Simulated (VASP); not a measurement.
Pt (fcc): one (111) plane of a periodic stack of 9 atoms is slid along ⟨112⟩ by tilting the cell, in parts of the partial Burgers vector. The ends are relaxed; the steps between are rigid, which overstates the barrier. Computed with PBE GGA, VASP's PBE PAW potentials (set 64) (plane waves; VASP). Run with PREC = Normal, LREAL = Auto, 400 eV cut-off, 14×14×2 Γ-centred mesh, first-order Methfessel-Paxton smearing of 0.10 eV, potentials Pt.

Problem. Give the fault energy along the slip, the stable stacking-fault energy and the barrier.

Solution. The fault at full slip costs 342 mJ/m², and the rigid barrier is 382 mJ/m², at 0.75 of the slip.
```csv
slip,γ (mJ/m²)
0.000,0
0.125,49
0.250,148
0.375,248
0.500,323
0.625,368
0.750,382
0.875,372
1.000,342
```

Runs of the series that failed, ran out of time, didn't relax or are held back are left out, and so is the opposite way of slip.

The cell is a supercell, built from Pt (fcc). VASP warned that the highest band is occupied, so more bands are needed.
